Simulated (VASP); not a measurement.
OSZICAR of a VASP run on CoSi2:

### OSZICAR
```
       N       E                     dE             d eps       ncg     rms          rms(c)
DAV:   1    -0.150111699439E+03   -0.15011E+03   -0.11514E-03  2877   0.419E-01    0.159E-01
DAV:   2    -0.150116186754E+03   -0.44873E-02   -0.26565E-02  2853   0.209E+00    0.709E-01
DAV:   3    -0.150111543719E+03    0.46430E-02   -0.16988E-02  3028   0.176E+00    0.134E-01
DAV:   4    -0.150111448646E+03    0.95074E-04   -0.12641E-03  2943   0.361E-01    0.355E-02
DAV:   5    -0.150111443971E+03    0.46748E-05   -0.16338E-04  2792   0.115E-01    0.491E-03
DAV:   6    -0.150111444839E+03   -0.86840E-06   -0.11439E-05  2120   0.249E-02    0.362E-03
DAV:   7    -0.150111444780E+03    0.59410E-07   -0.76173E-07  1054   0.107E-02
   1 F= -.15011144E+03 E0= -.15011086E+03  d E =-.176827E-02
```

**Question.** Which electronic solver shows in the log?

**Answer.** It is blocked Davidson (ALGO = Normal, or the opening steps of other solvers). The INCAR had ALGO = Normal.

**Question.** How was spin treated?

**Answer.** Without spin polarisation: there is no mag entry.

**Question.** Can the final energy be trusted as converged?

**Answer.** Self-consistency was reached. It stopped with EDIFF = 1E-6, NELM = 100 (PBE GGA, plane waves, VASP's PBE PAW potentials (set 64)). This is a static run at fixed atoms, so it says nothing on whether the geometry is relaxed.

The cell is a thin slab with vacuum, built from CoSi2 (fluorite): (110) face. The run is not spin-polarised, so no magnetic state was tried.
